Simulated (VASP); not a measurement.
Level of theory: SCAN meta-GGA, VASP's PBE PAW potentials (set 64) (plane waves; VASP).

A VASP calculation is set up with these files.

**INCAR**
```
SYSTEM = FeRh
LWAVE = .False.
LMAXMIX = 4
ALGO = Normal   ! blocked Davidson
LCHARG = .False.
EDIFFG = -0.01   ! ionic stop
ISIF = 3   ! ions, shape and volume
NSW = 60
PREC = Accurate
IBRION = 2   ! conjugate gradients
ISMEAR = 1   ! Methfessel-Paxton
ISPIN = 2   ! spin-polarised
SIGMA = 0.1
MAGMOM = 0.0 4.0
LASPH = .True.   ! aspherical one-centre terms
NELM = 100   ! most electronic steps
ENCUT = 400
METAGGA = SCAN
LREAL = .False.   ! projection in real space or not
LORBIT = 10
EDIFF = 1E-6   ! SCF stop (eV)
LMIXTAU = .True.
```

### POSCAR
```
FeRh
1
    2.9930000000     0.0000000000     0.0000000000
    0.0000000000     2.9930000000     0.0000000000
    0.0000000000     0.0000000000     2.9930000000
Rh Fe
1 1
Direct
  0.5000000000   0.5000000000   0.5000000000
  0.0000000000   0.0000000000   0.0000000000
```

### KPOINTS
```
kpoints
0
Gamma
11 11 11
```

POTCAR, in this order: Rh_pv Fe (PBE.64 set). Program: vasp_std.

What VASP printed:

### OUTCAR
```
 ion  position               nearest neighbor table
   1  0.500  0.500  0.500-   2 2.59   2 2.59   2 2.59   2 2.59   2 2.59   2 2.59   2 2.59   2 2.59
  LATTYP: Found a simple cubic cell.
 ALAT       =     2.9930000000
 Subroutine PRICEL returns:
 Original cell was already a primitive cell.
 Subroutine GETGRP returns: Found 48 space group operations
The static configuration has the point symmetry O_h .
The dynamic configuration has the point symmetry O_h .
The overall configuration has the point symmetry O_h .
 Subroutine INISYM returns: Found 48 space group operations
 Subroutine IBZKPT returns following result:
 Found     56 irreducible k-points:

 Following reciprocal coordinates:
            Coordinates               Weight
  0.000000  0.000000  0.000000      1.000000
  0.090909  0.000000  0.000000      6.000000
  0.181818  0.000000  0.000000      6.000000
  0.272727  0.000000  0.000000      6.000000
  0.363636  0.000000  0.000000      6.000000
  0.454545  0.000000  0.000000      6.000000
  0.090909  0.090909  0.000000     12.000000
  0.181818  0.090909  0.000000     24.000000
  0.272727  0.090909  0.000000     24.000000
  0.363636  0.090909  0.000000     24.000000
  0.454545  0.090909  0.000000     24.000000
  0.181818  0.181818  0.000000     12.000000
  0.272727  0.181818  0.000000     24.000000
  0.363636  0.181818  0.000000     24.000000
  0.454545  0.181818  0.000000     24.000000
  0.272727  0.272727  0.000000     12.000000
  0.363636  0.272727  0.000000     24.000000
  0.454545  0.272727  0.000000     24.000000
  0.363636  0.363636  0.000000     12.000000
  0.454545  0.363636  0.000000     24.000000
  0.454545  0.454545  0.000000     12.000000
  0.090909  0.090909  0.090909      8.000000
  0.181818  0.090909  0.090909     24.000000
  0.272727  0.090909  0.090909     24.000000
  0.363636  0.090909  0.090909     24.000000
  0.454545  0.090909  0.090909     24.000000
  0.181818  0.181818  0.090909     24.000000
  0.272727  0.181818  0.090909     48.000000
  0.363636  0.181818  0.090909     48.000000
  0.454545  0.181818  0.090909     48.000000
  0.272727  0.272727  0.090909     24.000000
  0.363636  0.272727  0.090909     48.000000
  0.454545  0.272727  0.090909     48.000000
  0.363636  0.363636  0.090909     24.000000
  0.454545  0.363636  0.090909     48.000000
  0.454545  0.454545  0.090909     24.000000
  0.181818  0.181818  0.181818      8.000000
  0.272727  0.181818  0.181818     24.000000
  0.363636  0.181818  0.181818     24.000000
  0.454545  0.181818  0.181818     24.000000
   k-points           NKPTS =     56   k-points in BZ     NKDIM =     56   number of bands    NBANDS=     17
   number of dos      NEDOS =    301   number of ions     NIONS =      2
   total plane-waves  NPLWV =   8000
   dimension x,y,z NGX =    20 NGY =   20 NGZ =   20
   dimension x,y,z NGXF=    40 NGYF=   40 NGZF=   40
   ions per type =               1   1
   PREC   = accura    normal or accurate (medium, high low for compatibility)
   ISTART =      0    job   : 0-new  1-cont  2-samecut
   ICHARG =      2    charge: 1-file 2-atom 10-const
   ISPIN  =      2    spin polarized calculation?
   LNONCOLLINEAR =      F non collinear calculations
   LSORBIT =      F    spin-orbit coupling
   INIWAV =      1    electr: 0-lowe 1-rand  2-diag
   ENCUT  =  400.0 eV  29.40 Ry    5.42 a.u.   4.88  4.88  4.88*2*pi/ulx,y,z
   NELM   =    100;   NELMIN=  2; NELMDL= -5     # of ELM steps
   EDIFF  = 0.1E-05   stopping-criterion for ELM
   LREAL  =      F    real-space projection
   NLSPLINE    = F    spline interpolate recip. space projectors
   LMAXMIX     =    4 max onsite mixed and CHGCAR
...
```

File OSZICAR:
```
       N       E                     dE             d eps       ncg     rms          rms(c)
DAV:   1     0.120020467599E+03    0.12002E+03   -0.12077E+04  4136   0.139E+03
DAV:   2    -0.544689267147E+02   -0.17449E+03   -0.16853E+03  3910   0.362E+02
DAV:   3    -0.588428160654E+02   -0.43739E+01   -0.43208E+01  4202   0.693E+01
DAV:   4    -0.589081327160E+02   -0.65317E-01   -0.65268E-01  4401   0.805E+00
DAV:   5    -0.589099842427E+02   -0.18515E-02   -0.18515E-02  4530   0.141E+00    0.184E+01
DAV:   6    -0.608078314072E+02   -0.18978E+01   -0.70919E+01  4621   0.135E+02    0.455E+01
DAV:   7    -0.523500016159E+02    0.84578E+01   -0.42597E+01  4746   0.929E+01    0.109E+01
DAV:   8    -0.523062148057E+02    0.43787E-01   -0.15161E+00  4776   0.161E+01    0.437E+00
DAV:   9    -0.523657522609E+02   -0.59537E-01   -0.50381E-01  4283   0.875E+00    0.243E+00
DAV:  10    -0.523643909444E+02    0.13613E-02   -0.14118E-01  4617   0.507E+00    0.115E+00
DAV:  11    -0.523745649751E+02   -0.10174E-01   -0.53245E-02  4188   0.245E+00    0.642E-01
DAV:  12    -0.523736078435E+02    0.95713E-03   -0.22660E-02  4193   0.187E+00    0.378E-01
DAV:  13    -0.523752591054E+02   -0.16513E-02   -0.18408E-02  4201   0.190E+00    0.251E-01
DAV:  14    -0.523743184387E+02    0.94067E-03   -0.81639E-03  4528   0.850E-01    0.137E-01
DAV:  15    -0.523743413020E+02   -0.22863E-04   -0.36521E-03  4226   0.582E-01    0.649E-02
DAV:  16    -0.523741246265E+02    0.21668E-03   -0.22735E-03  4080   0.389E-01    0.432E-02
DAV:  17    -0.523740647480E+02    0.59878E-04   -0.74542E-04  4196   0.262E-01    0.242E-02
DAV:  18    -0.523740635460E+02    0.12020E-05   -0.82991E-04  4159   0.240E-01    0.135E-02
DAV:  19    -0.523739726548E+02    0.90891E-04   -0.32887E-04  3813   0.145E-01    0.335E-03
DAV:  20    -0.523739661584E+02    0.64964E-05   -0.34869E-05  2927   0.481E-02    0.264E-03
DAV:  21    -0.523739608494E+02    0.53091E-05   -0.85218E-06  2871   0.262E-02    0.259E-03
DAV:  22    -0.523739612659E+02   -0.41657E-06   -0.42071E-07  2386   0.552E-03
   1 F= -.52373961E+02 E0= -.52373901E+02  d E =-.523740E+02  mag=     4.3607
       N       E                     dE             d eps       ncg     rms          rms(c)
DAV:   1    -0.532409499500E+02   -0.86699E+00   -0.13567E+01  3907   0.465E+01    0.856E+00
DAV:   2    -0.529531144804E+02    0.28784E+00   -0.88036E+00  5416   0.431E+01    0.109E+01
DAV:   3    -0.524027064617E+02    0.55041E+00   -0.40227E+00  4892   0.392E+01    0.475E+00
DAV:   4    -0.523630419187E+02    0.39665E-01   -0.41878E-01  5156   0.123E+01    0.184E+00
DAV:   5    -0.523572424843E+02    0.57994E-02   -0.25340E-02  4798   0.230E+00    0.669E-01
DAV:   6    -0.523627835714E+02   -0.55411E-02   -0.17327E-02  4505   0.201E+00    0.440E-01
DAV:   7    -0.523607059024E+02    0.20777E-02   -0.16990E-02  4764   0.159E+00    0.130E-01
DAV:   8    -0.523609037361E+02   -0.19783E-03   -0.59246E-03  3900   0.607E-01    0.763E-02
DAV:   9    -0.523609843005E+02   -0.80564E-04   -0.65882E-03  3813   0.596E-01    0.652E-02
DAV:  10    -0.523604932387E+02    0.49106E-03   -0.10624E-03  4236   0.274E-01    0.174E-02
DAV:  11    -0.523604333915E+02    0.59847E-04   -0.10606E-04  3964   0.926E-02    0.683E-03
DAV:  12    -0.523604452277E+02   -0.11836E-04   -0.57667E-05  3609   0.651E-02    0.243E-03
DAV:  13    -0.523604467943E+02   -0.15667E-05   -0.28706E-05  2863   0.443E-02    0.246E-03
DAV:  14    -0.523604421096E+02    0.46847E-05   -0.21517E-05  2856   0.409E-02    0.839E-04
DAV:  15    -0.523604446351E+02   -0.25254E-05   -0.43141E-06  2862   0.173E-02    0.721E-04
DAV:  16    -0.523604445449E+02    0.90189E-07   -0.31362E-07  2232   0.478E-03
   2 F= -.52360445E+02 E0= -.52360361E+02  d E =0.135167E-01  mag=     4.3613
       N       E                     dE             d eps       ncg     rms          rms(c)
DAV:   1    -0.528237636855E+02   -0.46332E+00   -0.68320E+00  3904   0.341E+01    0.554E+00
DAV:   2    -0.526560494806E+02    0.16771E+00   -0.45008E+00  5252   0.334E+01    0.822E+00
DAV:   3    -0.524156970681E+02    0.24035E+00   -0.20854E+00  4709   0.290E+01    0.377E+00
DAV:   4    -0.523816861380E+02    0.34011E-01   -0.17107E-01  5171   0.821E+00    0.114E+00
DAV:   5    -0.523787463031E+02    0.29398E-02   -0.19298E-02  3969   0.136E+00    0.508E-01
DAV:   6    -0.523806767953E+02   -0.19305E-02   -0.15852E-02  4354   0.147E+00    0.367E-01
DAV:   7    -0.523781432773E+02    0.25335E-02   -0.19705E-02  4700   0.156E+00    0.111E-01
DAV:   8    -0.523779191785E+02    0.22410E-03   -0.86585E-03  4578   0.778E-01    0.799E-02
DAV:   9    -0.523772863174E+02    0.63286E-03   -0.27080E-03  3809   0.388E-01    0.467E-02
DAV:  10    -0.523773297144E+02   -0.43397E-04   -0.36199E-04  4021   0.146E-01    0.267E-02
DAV:  11    -0.523773821552E+02   -0.52441E-04   -0.34716E-04  4186   0.151E-01    0.805E-03
DAV:  12    -0.523773523911E+02    0.29764E-04   -0.41177E-05  3329   0.583E-02    0.171E-03
DAV:  13    -0.523773504771E+02    0.19140E-05   -0.88349E-06  2882   0.257E-02    0.222E-03
DAV:  14    -0.523773512596E+02   -0.78254E-06   -0.77509E-06  2858   0.261E-02
   3 F= -.52377351E+02 E0= -.52377309E+02  d E =-.338999E-02  mag=     4.3613
       N       E                     dE             d eps       ncg     rms          rms(c)
DAV:   1    -0.523826431775E+02   -0.52927E-02   -0.77900E-02  3906   0.358E+00    0.606E-01
DAV:   2    -0.523791357663E+02    0.35074E-02   -0.50393E-02  5214   0.334E+00    0.760E-01
DAV:   3    -0.523767918602E+02    0.23439E-02   -0.17442E-02  4856   0.291E+00    0.338E-01
DAV:   4    -0.523770249409E+02   -0.23308E-03   -0.12279E-03  5165   0.644E-01    0.123E-01
DAV:   5    -0.523770311206E+02   -0.61797E-05   -0.12613E-04  4395   0.155E-01    0.507E-02
DAV:   6    -0.523771879705E+02   -0.15685E-03   -0.10693E-04  4376   0.150E-01    0.307E-02
DAV:   7    -0.523772320685E+02   -0.44098E-04   -0.19375E-04  4582   0.175E-01    0.132E-02
DAV:   8    -0.523772446079E+02   -0.12539E-04   -0.12971E-04  4552   0.105E-01    0.649E-03
DAV:   9    -0.523772254444E+02    0.19164E-04   -0.31459E-05  3083   0.417E-02    0.212E-03
DAV:  10    -0.523772255019E+02   -0.57493E-07   -0.14738E-06  2910   0.121E-02
   4 F= -.52377226E+02 E0= -.52377185E+02  d E =-.326424E-02  mag=     4.3617
```

**OUTCAR**
```
------------------------ aborting loop because EDIFF is reached ----------------------------------------
  FORCE on cell =-STRESS in cart. coord.  units (eV):
  Direction    XX          YY          ZZ          XY          YZ          ZX
  --------------------------------------------------------------------------------------
  Total        0.0009893      0.0009893      0.0009893     -0.0000000     -0.0000000      0.0000000
  in kB        0.0600889      0.0600889      0.0600889     -0.0000000     -0.0000000      0.0000000
  external PRESSURE =       0.0600889 kB  Pullay stress =       0.0000000 kB
  volume of cell :       26.38
      direct lattice vectors                 reciprocal lattice vectors
     2.976804732 -0.000000000 -0.000000000     0.335930667  0.000000000 -0.000000000
    -0.000000000  2.976804732  0.000000000     0.000000000  0.335930667  0.000000000
     0.000000000 -0.000000000  2.976804732     0.000000000  0.000000000  0.335930667
 POSITION                                       TOTAL-FORCE (eV/Angst)
 -----------------------------------------------------------------------------------
      1.48840      1.48840      1.48840        -0.000000      0.000000      0.000000
      0.00000      0.00000      0.00000         0.000000     -0.000000      0.000000
 -----------------------------------------------------------------------------------
    total drift:                               -0.000000      0.000000      0.000000
  FREE ENERGIE OF THE ION-ELECTRON SYSTEM (eV)
  ---------------------------------------------------
  free  energy   TOTEN  =       -52.3772255019 eV

  energy  without entropy=      -52.3771026367  energy(sigma->0) =      -52.37718455

 total charge

# of ion       s       p       d       tot
------------------------------------------
    1        0.427   6.310   7.154  13.890
    2        0.486   0.533   6.003   7.022
--------------------------------------------------
tot          0.912   6.844  13.156  20.912

 magnetization (x)

# of ion       s       p       d       tot
------------------------------------------
    1       -0.009  -0.044   1.118   1.065
    2        0.026  -0.023   3.353   3.356
--------------------------------------------------
tot          0.017  -0.067   4.471   4.421

 reached required accuracy - stopping structural energy minimisation
```
(Selected blocks of OUTCAR.)

### CONTCAR
```
FeRh
   1.00000000000000
     2.9768047324622722   -0.0000000000000000   -0.0000000000000000
    -0.0000000000000000    2.9768047324622722    0.0000000000000000
     0.0000000000000000   -0.0000000000000000    2.9768047324622722
  Rh              Fe
     1     1
Direct
     0.5000000000000000    0.5000000000000000    0.5000000000000000
     0.0000000000000000    0.0000000000000000    0.0000000000000000
```

The structure comes from a measured FeRh entry (Pm-3m) of the Crystallography Open Database, whose conditions weren't checked. This run relaxes it in the ferromagnetic state. FeRh's low-temperature ground state is antiferromagnetic, with opposite moments on neighbouring Fe atoms, which this cell with one Fe atom can't hold. Symmetry was kept, so distortions that lower it aren't found.
